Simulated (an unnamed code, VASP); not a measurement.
# Cross-check of NbGe2N4 (NbGe2N4 bilayer, AB) between VASP and the unnamed code, part 3 of 3

Wanted: the spread between two codes on one cell, functional and k mesh. Of the first pair: The structure shown is the start of the unnamed-code relaxation below; VASP solves that cell, so the two are compared at the walk's first step.

VASP 6.6.1 and the unnamed code.

So far. Step 5 (unnamed code: relaxation, PBEsol with D3(BJ)): This is the run of step 2 again, met here at its other cell.

## 6. VASP: single point, PBEsol with D3(BJ), relaxed cell, pair 2

Level of this step: PBEsol with D3(BJ), spin-polarised from an antiferromagnetic start; plane waves and PAW (N, Ge_d, Nb_sv) (VASP).

The same cell, functional, mesh and smearing now go to VASP, with its own data sets.

Contents of INCAR:

```
SYSTEM = NbGe2N4
PREC = Accurate
ENCUT = 520
EDIFF = 1E-06
NELM = 200
ISMEAR = -1
SIGMA = 0.05
LREAL = .FALSE.
ALGO = Normal
GGA = PS
IVDW = 12
NBANDS = 83
ISPIN = 2
MAGMOM = 0.01 0 0 0.01 -0 -0 -0 -0.01 0 0 -0 -0 0.29 -0.28
LASPH = .TRUE.
LMAXMIX = 4
LORBIT = 11
LWAVE = .FALSE.
LCHARG = .FALSE.
ISIF = 2
LDIPOL = .TRUE.
IDIPOL = 3
DIPOL = 0.5 0.5 0.5
LVHAR = .TRUE.
GGA_COMPAT = .FALSE.
NELMDL = -8
KPAR = 4
```

Contents of POSCAR:

```
NbGe2N4
1.0
    3.0357169854      0.0000000000      0.0000000000
   -1.5178584927      2.6290080281      0.0000000000
    0.0000000000      0.0000000000     67.1513641405
N Ge Nb
8 4 2
Direct
    0.0000000000      0.0000000000      0.3709829382
    0.3333333333      0.6666666667      0.4077516893
    0.3333333333      0.6666666667      0.4437599798
    0.0000000000      0.0000000000      0.4802949810
    0.3333333333      0.6666666667      0.5195647094
    0.6666666667      0.3333333333      0.5562336760
    0.6666666667      0.3333333333      0.5922619933
    0.3333333333      0.6666666667      0.6290353357
    0.3333333333      0.6666666667      0.3800348064
    0.3333333333      0.6666666667      0.4714840135
    0.6666666667      0.3333333333      0.5285834875
    0.6666666667      0.3333333333      0.6199803309
    0.0000000000      0.0000000000      0.4257808249
    0.3333333333      0.6666666667      0.5742512340
```

Contents of KPOINTS:

```
Automatic mesh
0
Gamma
12 12 1
0 0 0
```

PAW data sets: N, Ge_d and Nb_sv (PBE family, release 64).

Launch:

```console
$ mpirun -np 4 vasp_std
```

The program printed:

```text
[banner, memory and clock lines left out]
running    4 mpi-ranks, on    1 nodes
[...]
[... a notice as in an earlier step ...]

 LDA part: xc-table for (Slater+PW92), standard interpolation
 [... a notice as in an earlier step ...]

 POSCAR, INCAR and KPOINTS ok, starting setup
[...]
entering main loop
       N       E                     dE             d eps       ncg     rms          rms(c)
DAV:   1     0.170714333181E+04    0.17071E+04   -0.56944E+04  9110   0.209E+03
DAV:   2     0.208411495498E+03   -0.14987E+04   -0.14113E+04  7460   0.721E+02
DAV:   3    -0.101069507955E+03   -0.30948E+03   -0.30390E+03  8725   0.234E+02
DAV:   4    -0.132461130869E+03   -0.31392E+02   -0.30991E+02  9032   0.851E+01
[...]
DAV:  65    -0.116590624896E+03   -0.17788E-05   -0.17486E-08  4401   0.536E-04    0.141E-04
DAV:  66    -0.116590626865E+03   -0.19684E-05   -0.10968E-08  4257   0.461E-04    0.103E-04
DAV:  67    -0.116590627665E+03   -0.80031E-06   -0.59997E-09  4107   0.363E-04
   1 F= -.11977667E+03 E0= -.11974672E+03  d E =-.598848E-01  mag=     0.0000
```

OUTCAR, selected parts (step 6):

```text
 Edisp (eV)   -3.18604

  Total      -0.78673    -0.78673     0.07326    -0.00000    -0.00000     0.00000
  in kB      -2.35196    -2.35196     0.21901    -0.00000    -0.00000     0.00000
  external pressure =       -1.49 kB  Pullay stress =        0.00 kB

 POSITION                                       TOTAL-FORCE (eV/Angst)
 -----------------------------------------------------------------------------------
      0.00000      0.00000     24.91201         0.000000     -0.000000      0.024965
     -0.00000      1.75267     27.38108        -0.000000     -0.000000      0.013069
     -0.00000      1.75267     29.79909         0.000000     -0.000000     -0.010742
      0.00000      0.00000     32.25246        -0.000000      0.000000     -0.024716
     -0.00000      1.75267     34.88948         0.000000     -0.000000      0.026526
      1.51786      0.87634     37.35185        -0.000000     -0.000000      0.012120
      1.51786      0.87634     39.77120        -0.000000      0.000000     -0.013372
     -0.00000      1.75267     42.24058         0.000000      0.000000     -0.025241
     -0.00000      1.75267     25.51986        -0.000000     -0.000000     -0.053525
     -0.00000      1.75267     31.66079         0.000000     -0.000000      0.053003
      1.51786      0.87634     35.49510        -0.000000     -0.000000     -0.051650
      1.51786      0.87634     41.63252         0.000000     -0.000000      0.053385
      0.00000      0.00000     28.59176         0.000000     -0.000000     -0.004174
     -0.00000      1.75267     38.56175        -0.000000     -0.000000      0.000352
 -----------------------------------------------------------------------------------
    total drift:                                0.000003     -0.000002      0.000090

  FREE ENERGIE OF THE ION-ELECTRON SYSTEM (eV)
  ---------------------------------------------------
  free  energy   TOTEN  =      -119.7766664209 eV

  energy  without entropy=     -119.7167816452  energy(sigma->0) =     -119.74672403

 magnetization (x)
# of ion       s       p       d       tot
------------------------------------------
    1       -0.000  -0.000   0.000  -0.000
    2        0.000   0.000   0.000   0.000
    3        0.000   0.000   0.000   0.000
    4        0.000   0.000   0.000   0.000
    5        0.000   0.000   0.000   0.000
    6        0.000   0.000   0.000   0.000
    7        0.000   0.000   0.000   0.000
    8        0.000   0.000   0.000   0.000
    9        0.000   0.000   0.000   0.000
   10        0.000   0.000   0.000   0.000
   11        0.000   0.000   0.000   0.000
   12       -0.000   0.000  -0.000   0.000
   13       -0.000   0.000   0.000   0.000
   14       -0.000   0.000   0.000   0.000
--------------------------------------------------
tot         -0.000   0.000   0.000   0.000

[... 1 part as in an earlier step ...]

[... 2 further parts left out ...]
[key lines of the parts left out:]
E-fermi :  -1.8763
```

## 7. Differences

Compared:

```
         quantity  unnamed  VASP  difference
total moment (μB)    0.03  0.00       +0.03
```

The largest component of a force difference here is 53 meV/Å. Where the cell holds vacuum, a pressure given here is an average over it and none of the material. The two runs ended with unlike total or site moments, perhaps in different magnetic states; the other differences may follow from that, so they don't measure the programs' precision.

## 8. Outcome

```json
{
 "r.m.s. force difference (single point, PBEsol with D3(BJ), start cell, pair 1)": "2.9 % of the r.m.s. force",
 "difference in total moment (single point, PBEsol with D3(BJ), relaxed cell, pair 2)": "0.026 μB",
 "r.m.s. force difference (single point, PBEsol with D3(BJ), relaxed cell, pair 2)": "19 meV/Å"
}
```

**Reading.** The r.m.s. force difference is 19 meV/Å (single point, PBEsol with D3(BJ), relaxed cell, pair 2), beyond the 12 meV/Å picked in this series as the mark of a large difference. The single point, PBEsol with D3(BJ), start cell, pair 1 pair compares unlike magnetic states, so its differences don't measure the programs. The single point, PBEsol with D3(BJ), relaxed cell, pair 2 pair compares unlike magnetic states, so its differences don't measure the programs. The runs of the single point, PBEsol with D3(BJ), relaxed cell, pair 2 pair ended with unlike moments, so it says little about numerical agreement. By the marks of this series, far apart in the single point, PBEsol with D3(BJ), relaxed cell, pair 2 pair: the r.m.s. force difference, 19 meV/Å. What causes the difference of the single point, PBEsol with D3(BJ), relaxed cell, pair 2 pair stays open here. How closely two codes agree says nothing of how well the functional describes the real material.

[Lines on the potential files, build, host, timing and source positions are cut from VASP's logs without a mark.]

[Logs are printed without paths, hosts, clocks, repeated set-up lines and the standing remarks that a program may print on its own settings, such as how far it seeks lower states.]

[Hosts, paths, dates, database ids (printed as entryN), source tags and the programs' standing remarks are cut or masked in the printed files.]

[VASP runs that did not converge can be left out without a line of their own.]
